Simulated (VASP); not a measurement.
VASP runs on KSb2 (space group C2/m) share one base input (LDA (Ceperley-Alder, Perdew-Zunger), plane waves, VASP's LDA PAW potentials (set 64)) and change the settings named in each case.

File POSCAR:
```
KSb2
14.261170
  0.5000000000  -0.1500732408   0.0000000000
  0.5000000000   0.1500732408   0.0000000000
 -0.0446312610   0.0000000000   0.4970554309
K Sb
2 4
direct
  0.6317400000   0.6317400000   0.6279000000
  0.3682600000   0.3682600000   0.3721000000
  0.3137900000   0.3137900000   0.8710600000
  0.6862100000   0.6862100000   0.1289400000
  0.0543000000   0.0543000000   0.1813600000
  0.9457000000   0.9457000000   0.8186400000
```

KPOINTS:
```
Regular mesh
0
Gamma
3 3 2
```

**INCAR**
```
SYSTEM = KSb2
PREC = Accurate
ENCUT = 300
EDIFF = 1E-6
NELM = 100
ALGO = Normal
LREAL = .FALSE.
LASPH = .TRUE.
ISMEAR = -1
SIGMA = 0.01
LMAXMIX = 4
LWAVE = .FALSE.
LCHARG = .FALSE.
ISIF = 2
```

POTCAR, in this order: K_sv Sb (LDA.64 set). Program: vasp_std.

```tsv
change	E(σ→0) (eV/atom)	pressure (GPa)	largest force (eV/Å)
base run	-3.8815	-1.80	0.244
GGA = PS, POTCAR K_sv Sb (PBE.64 set)	-3.6880	…	…
GGA_COMPAT = .FALSE., LNONCOLLINEAR = .TRUE., LSORBIT = .TRUE., MAGMOM = 0.0 0.0 0.0 0.0 0.0 0.0 0.0 0.0 0.0 0.0 0.0 0.0 0.0 0.0 0.0 0.0 0.0 0.0, program vasp_ncl	-3.9297	-1.73	0.224
KPOINTS 4×4×2 Γ-centred mesh	-3.8886	-1.91	0.205
```

Fill in the missing entries.

- GGA = PS, POTCAR K_sv Sb (PBE.64 set), pressure (GPa): -0.71
- GGA = PS, POTCAR K_sv Sb (PBE.64 set), largest force (eV/Å): 0.184

Energies of different potentials or functionals have different zeros.  Unless said otherwise, spin-orbit coupling is left out, though it shifts the bands of the heavy elements here. At 300 eV the pressure can carry a Pulay error. The 3×3×2 mesh is coarse: going to 4×4×2 moves the largest force and the pressure more than spin-orbit coupling does, so neither is converged, and small differences between rows hold for this mesh only.

Left out are runs that ran out of time, are held back, or changed the cell or the kind of run, fixed moments of cells without a moment, rows past the twelfth, gaps on odd meshes, pressures of charged cells and columns that move by less than the noise.

The structure comes from a computed database's KSb2 entry; how it stands against other phases isn't given here. The cell was not relaxed at this level, forces remain on its atoms.
